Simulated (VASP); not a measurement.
Method: PBE GGA, VASP's PBE PAW potentials (set 64) (plane waves; VASP 6.6.1).

A VASP calculation is set up with these files.

INCAR:
```
! general
SYSTEM = Mg2Si
PREC   = Accurate
ENCUT  = 400
LREAL  = .False.
LASPH  = .True.

! electronic loop
EDIFF  = 1E-2
NELM   = 100
ALGO   = Normal

! smearing
ISMEAR = 0
SIGMA  = 0.05

! functional
GGA    = PE

! ions
ISIF   = 2

! output
LWAVE  = .False.
LCHARG = .False.
```

### KPOINTS
```
Automatic mesh
0
Gamma
6 6 6
0 0 0
```

File POSCAR:
```
Mg2Si
6.4770
  0.0000000000   0.5000000000   0.5000000000
  0.5000000000   0.0000000000   0.5000000000
  0.5000000000   0.5000000000   0.0000000000
Mg Si
2 1
Cartesian
  0.2500000000   0.2500000000   0.2500000000
  0.7500000000   0.7500000000   0.7500000000
  0.0000000000   0.0000000000   0.0000000000
```

POTCAR, in this order: Mg Si (PBE.64 set). Program: vasp_std.

**Question.** What will the output report for the number of irreducible k-points (NKPTS), number of bands (NBANDS), largest plane-wave count, number of space-group operations, FFT grid (NGX, NGY, NGZ)?

**Answer.** 
```yaml
number of irreducible k-points (NKPTS): 16
number of bands (NBANDS): 8
largest_plane_wave_count: 1258
number_of_space_group_operations: 48
FFT grid (NGX, NGY, NGZ): 30 × 30 × 30
```

The compound is Mg2Si in the antifluorite structure. The cell was not relaxed at this level. The run is one of a series of settings (EDIFF = 1E-2 against the base run), some of them coarse on purpose.
